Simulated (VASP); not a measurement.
Method: HSE06 screened hybrid, VASP's PBE PAW potentials (set 64) (plane waves; VASP).

A VASP calculation is set up with these files.

**POSCAR**
```
C31Si31
8.7583310
  1.0000000497   0.0000000000   0.0000000000
  0.0000000000   1.0000000497   0.0000000000
  0.0000000000   0.0000000000   1.0000000497
Si C
31 31
Cart
  0.4994269830   0.9999069911   0.9999678574
  0.7504806870   0.2494934355   0.9982775189
  0.7503415540   0.9981229790   0.2495441794
  0.0003068973   0.9996320489   0.9995893315
  0.2504330362   0.2493310667   0.9997684486
  0.4998526628   0.5000516185   0.9990973251
  0.7506076016   0.7495963642   0.9997349389
  0.2503085503   0.9998351421   0.2492478321
  0.4996909888   0.2455403204   0.2457742010
  0.7543208801   0.5002728409   0.2455060165
  0.4997376699   0.9988340473   0.5000945748
  0.7541865576   0.2458025473   0.4998455948
  0.7505361501   0.9998445669   0.7494054644
  0.0000385097   0.5004488283   0.9999485829
  0.2495449811   0.7503544509   0.0009230299
  0.0017657865   0.2494433925   0.2495328496
  0.2505499104   0.5005880555   0.2525692078
  0.4993852665   0.7493213275   0.2526247716
  0.9998729363   0.0000019965   0.5004626369
  0.2505901230   0.2525419284   0.5005992132
  0.7472962970   0.7493641618   0.5006147639
  0.2495260148   0.0008911233   0.7503002668
  0.4993677819   0.2526705420   0.7493212686
  0.7472190589   0.5005124271   0.7492684864
  0.0001789334   0.7495359807   0.2493743877
  0.0009367081   0.5000891091   0.5000126369
  0.2507717097   0.7492697158   0.5025019688
  0.0000508244   0.2493002458   0.7494924535
  0.2507318636   0.5026140902   0.7491113288
  0.4973180448   0.7491828750   0.7492928621
  0.9990582591   0.7504449945   0.7502589504
  0.6273554737   0.1241321226   0.1241904249
  0.8757825834   0.3725738728   0.1241772144
  0.8757242226   0.1241830654   0.3725103197
  0.1260539294   0.1242795163   0.1240582231
  0.3778232414   0.3754813734   0.1264868638
  0.6243498850   0.6221903398   0.1263626945
  0.8757046709   0.8738385385   0.1241715373
  0.3777090688   0.1263495861   0.3756509162
  0.8733927747   0.6221247344   0.3755787501
  0.6243982473   0.1265642857   0.6220357796
  0.8734033775   0.3755726407   0.6220973654
  0.8756161001   0.1242489786   0.8738376621
  0.1242940845   0.6240197368   0.1242843608
  0.3758587048   0.8756443557   0.1243116896
  0.1255049313   0.3740449778   0.3741460116
  0.3631136547   0.6368625307   0.3648879294
  0.6257813446   0.8743470134   0.3741409484
  0.1241546189   0.1242314381   0.6241221800
  0.3630327002   0.3650144707   0.6368888152
  0.6348805749   0.6368204065   0.6368956236
  0.8756046942   0.8756971805   0.6240628624
  0.3758793086   0.1242666461   0.8756348109
  0.6258977411   0.3741089384   0.8745413882
  0.8756389437   0.6240588674   0.8755697318
  0.1245697583   0.8753862669   0.3749588233
  0.1237143866   0.6254976751   0.6253806128
  0.3744133228   0.8761139313   0.6255087001
  0.1245553319   0.3749089025   0.8752378959
  0.3744712417   0.6253651440   0.8762881595
  0.6249724949   0.8753311626   0.8752202589
  0.1251997953   0.8747247348   0.8746691943
```

### INCAR
```
# general
SYSTEM  =C31Si31
PREC    =Normal
ENCUT   =400   # plane-wave cut-off (eV)
LREAL   =Auto   # projection in real space or not
LASPH   =T
ISYM    =0
NELECT  =247.0

# electronic loop
EDIFF   =1E-5   # SCF stop (eV)
NELM    =50   # most electronic steps
NELMIN  =4
ALGO    =Normal   # blocked Davidson

# smearing
ISMEAR  =0   # Gaussian
SIGMA   =0.05

# functional
GGA     =PE
LHFCALC =T
AEXX    =0.25
HFSCREEN=0.2   # 1/Angstrom
PRECFOCK=Fast

# spin
ISPIN   =2
MAGMOM  =62*0.0484
NUPDOWN =3

# ions
ISIF    =0

# output
LWAVE   =F
LCHARG  =F
LORBIT  =10
```

KPOINTS:
```
Automatic mesh
0
Gamma
1 1 1
0 0 0
```

POTCAR, in this order: Si C (PBE.64 set). Program: vasp_gam. Read from the step before: WAVECAR.

The run wrote:

File OSZICAR:
```
       N       E                     dE             d eps       ncg     rms          rms(c)
DAV:   1    -0.538916365006E+03   -0.53892E+03   -0.10490E+01   628   0.778E+00    0.146E+01
DAV:   2    -0.539183514102E+03   -0.26715E+00   -0.11782E+00   710   0.175E+00    0.104E+01
DAV:   3    -0.539218102794E+03   -0.34589E-01   -0.36283E-01   755   0.122E+00    0.631E+00
DAV:   4    -0.539223443120E+03   -0.53403E-02   -0.10745E-01   808   0.701E-01    0.367E+00
DAV:   5    -0.539219050366E+03    0.43928E-02   -0.13900E-02   774   0.240E-01    0.214E+00
DAV:   6    -0.539216007560E+03    0.30428E-02   -0.35466E-03   702   0.129E-01    0.125E+00
DAV:   7    -0.539214790266E+03    0.12173E-02   -0.12468E-03   723   0.852E-02    0.720E-01
DAV:   8    -0.539214344907E+03    0.44536E-03   -0.46355E-04   715   0.570E-02    0.414E-01
DAV:   9    -0.539214204041E+03    0.14087E-03   -0.21409E-04   758   0.374E-02    0.235E-01
DAV:  10    -0.539214167304E+03    0.36737E-04   -0.78454E-05   742   0.212E-02    0.134E-01
DAV:  11    -0.539214156334E+03    0.10969E-04   -0.19138E-05   499   0.101E-02    0.787E-02
DAV:  12    -0.539214154070E+03    0.22638E-05   -0.97492E-06   435   0.713E-03
   1 F= -.53921415E+03 E0= -.53921415E+03  d E =-.613314E-13  mag=     3.0000
```

File OUTCAR:
```
------------------------ aborting loop because EDIFF is reached ----------------------------------------
  volume of cell :      671.84
      direct lattice vectors                 reciprocal lattice vectors
     8.758331436  0.000000000  0.000000000     0.114176999  0.000000000  0.000000000
     0.000000000  8.758331436  0.000000000     0.000000000  0.114176999  0.000000000
     0.000000000  0.000000000  8.758331436     0.000000000  0.000000000  0.114176999
 POSITION                                       TOTAL-FORCE (eV/Angst)
 -----------------------------------------------------------------------------------
      4.37415      8.75752      8.75805         0.149551     -0.082036     -0.101779
      6.57296      2.18515      8.74324         0.143997     -0.156796     -0.096450
      6.57174      8.74189      2.18559         0.168249     -0.076244     -0.165319
      0.00269      8.75511      8.75473         0.056716     -0.067092     -0.078727
      2.19338      2.18372      8.75630         0.008533     -0.130111     -0.023343
      4.37788      4.37962      8.75043         0.086280     -0.088864     -0.032309
      6.57407      6.56521      8.75601         0.140416     -0.023998     -0.021032
      2.19229      8.75689      2.18300         0.018354     -0.013378     -0.127894
      4.37646      2.15052      2.15257        -0.088666     -0.250044     -0.265837
      6.60659      4.38156      2.15022         0.255881      0.096939     -0.243197
      4.37687      8.74812      4.37999         0.102157      0.011824     -0.069860
      6.60542      2.15282      4.37781         0.244812     -0.252734      0.121669
      6.57344      8.75697      6.56354         0.135611      0.000418      0.003616
      0.00034      4.38310      8.75788         0.074577     -0.140129     -0.109586
      2.18560      6.57185      0.00808         0.002178      0.000343     -0.149010
      0.01547      2.18471      2.18549         0.079242     -0.144156     -0.168727
      2.19440      4.38432      2.21208        -0.279291     -0.544946     -0.557777
      4.37378      6.56280      2.21257         0.531636      0.287174     -0.573455
      8.75722      0.00002      4.38322         0.097300     -0.094376     -0.142359
      2.19475      2.21185      4.38441        -0.297579     -0.559803     -0.517313
      6.54507      6.56318      4.38455         0.558085      0.273810     -0.524079
      2.18543      0.00780      6.57138         0.000893     -0.137571      0.018177
      4.37363      2.21297      6.56280         0.541111     -0.568978      0.295196
      6.54439      4.38365      6.56234         0.579261     -0.524866      0.303433
      0.00157      6.56468      2.18410        -0.005922     -0.012220     -0.144595
      0.00820      4.37995      4.37928         0.006492     -0.088242     -0.065490
      2.19634      6.56235      4.40108        -0.433996      0.406203      0.267882
      0.00045      2.18345      6.56430         0.003714     -0.126834     -0.006446
      2.19599      4.40206      6.56096        -0.433714      0.265655      0.438238
      4.35568      6.56159      6.56255        -0.263857      0.412643      0.416684
      8.75008      6.57265      6.57102         0.129691     -0.016732      0.017552
      5.49459      1.08719      1.08770        -0.104957      0.135478      0.145979
      7.67039      3.26313      1.08759        -0.130577      0.097710      0.143936
      7.66988      1.08764      3.26257        -0.134591      0.128498      0.094801
      1.10402      1.08848      1.08654        -0.064292      0.091870      0.124100
      3.30910      3.28859      1.10781        -0.057179      0.182361      0.171250
      5.46826      5.44935      1.10673        -0.171264      0.051813      0.176524
      7.66971      7.65337      1.08754        -0.098045      0.068044      0.116412
      3.30810      1.10661      3.29008        -0.052757      0.162125      0.163913
      7.64946      5.44877      3.28944        -0.150507      0.057709      0.168148
      5.46869      1.10849      5.44800        -0.193591      0.145928      0.039994
      7.64956      3.28939      5.44853        -0.156273      0.173403      0.035160
      7.66894      1.08821      7.65336        -0.092660      0.091320      0.068345
      1.08861      5.46537      1.08852         0.081666      0.120692      0.212734
      3.29189      7.66918      1.08876        -0.116774     -0.086394      0.207351
      1.09921      3.27601      3.27689         0.081650      0.202458      0.187597
      3.18027      5.57785      3.19581        -0.258329      0.245085     -0.178865
      5.48080      7.65782      3.27685        -0.196686     -0.071134      0.197835
      1.08739      1.08806      5.46627         0.099231      0.213629      0.095591
      3.17956      3.19692      5.57808        -0.243241     -0.198189      0.235675
      5.56049      5.57748      5.57814         0.187050      0.258199      0.238697
      7.66884      7.66965      5.46575        -0.207634     -0.088655      0.099874
      3.29208      1.08837      7.66910        -0.114608      0.207150     -0.092729
      5.48182      3.27657      7.65952        -0.214098      0.193027     -0.086466
      7.66914      5.46571      7.66853        -0.202633      0.115167     -0.082933
      1.09102      7.66692      3.28401         0.039546     -0.038252      0.063201
      1.08353      5.47832      5.47729         0.167768     -0.027034     -0.037727
      3.27924      7.67330      5.47841         0.036277     -0.153207     -0.034481
      1.09090      3.28358      7.66562         0.049796      0.073567     -0.032656
      3.27974      5.47715      7.67482         0.024314     -0.018978     -0.166539
      5.47372      7.66644      7.66547        -0.073522     -0.032758     -0.026295
      1.09654      7.66113      7.66064        -0.044794      0.044508      0.053714
 -----------------------------------------------------------------------------------
    total drift:                                0.028919     -0.031502     -0.036481
  FREE ENERGIE OF THE ION-ELECTRON SYSTEM (eV)
  ---------------------------------------------------
  free  energy   TOTEN  =      -539.2141540705 eV

  energy  without entropy=     -539.2141540705  energy(sigma->0) =     -539.21415407

  exchange ACFDT corr.  =         0.00000000  see jH, gK, PRB 81, 115126

 total charge

# of ion       s       p       d       tot
------------------------------------------
    1        0.709   0.975   0.000   1.684
    2        0.708   0.975   0.000   1.683
    3        0.708   0.974   0.000   1.683
    4        0.707   0.972   0.000   1.679
    5        0.709   0.962   0.000   1.672
    6        0.708   0.976   0.000   1.684
    7        0.709   0.962   0.000   1.672
    8        0.709   0.962   0.000   1.672
    9        0.735   0.907   0.000   1.642
   10        0.735   0.907   0.000   1.643
   11        0.708   0.976   0.000   1.684
   12        0.735   0.907   0.000   1.642
   13        0.709   0.962   0.000   1.672
   14        0.709   0.975   0.000   1.684
   15        0.707   0.972   0.000   1.679
   16        0.708   0.975   0.000   1.683
   17        0.710   0.984   0.000   1.695
   18        0.711   0.985   0.000   1.695
   19        0.709   0.976   0.000   1.685
   20        0.710   0.984   0.000   1.695
   21        0.710   0.984   0.000   1.695
   22        0.707   0.972   0.000   1.680
   23        0.710   0.984   0.000   1.694
   24        0.711   0.984   0.000   1.695
   25        0.709   0.962   0.000   1.671
   26        0.708   0.976   0.000   1.684
...
```
(Selected blocks of OUTCAR.)

File OUTCAR:
```
 val. band max:        6.9358653198   @ k =   0.0000   0.0000   0.0000

 cond. band min:       7.9058906391   @ k =   0.0000   0.0000   0.0000


 Fermi energy:         7.1523098909

 spin component 1

 k-point     1 :       0.0000    0.0000    0.0000
  band No.  band energies     occupation
      1      -9.8489      1.00000
      2      -8.2587      1.00000
      3      -8.2584      1.00000
      4      -8.2134      1.00000
      5      -8.2126      1.00000
      6      -8.1396      1.00000
      7      -7.8163      1.00000
      8      -6.8460      1.00000
      9      -6.8451      1.00000
     10      -6.7276      1.00000
     11      -6.7257      1.00000
     12      -6.6936      1.00000
     13      -6.6839      1.00000
     14      -6.6832      1.00000
     15      -6.6651      1.00000
     16      -6.6141      1.00000
     17      -6.6133      1.00000
     18      -6.4171      1.00000
     19      -6.2392      1.00000
     20      -6.1437      1.00000
     21      -6.1421      1.00000
     22      -6.0516      1.00000
     23      -5.2086      1.00000
     24      -4.6189      1.00000
     25      -4.6185      1.00000
     26      -4.4281      1.00000
     27      -4.3892      1.00000
     28      -4.3880      1.00000
     29      -4.3778      1.00000
     30      -4.3446      1.00000
     31      -4.3428      1.00000
     32      -2.3352      1.00000
     33      -2.1702      1.00000
     34      -2.1641      1.00000
     35      -2.1631      1.00000
     36      -1.4759      1.00000
     37      -1.4758      1.00000
     38      -1.3582      1.00000
     39      -0.7807      1.00000
     40      -0.7609      1.00000
     41      -0.7598      1.00000
     42      -0.7409      1.00000
     43      -0.6511      1.00000
     44      -0.6500      1.00000
     45       0.1653      1.00000
     46       0.3441      1.00000
     47       0.3744      1.00000
     48       0.3754      1.00000
     49       0.4356      1.00000
...
```

The cell is charged, with a uniform compensating background. The supercell is sampled at Γ alone, which is coarse: total energies, pressure and levels can be off, energies of defects by several tenths of an eV.

The cell is a supercell with a defect, built from SiC (zinc blende): vac_Si-vac_C, charge +1. The cell's shape comes from a PBE relaxation.
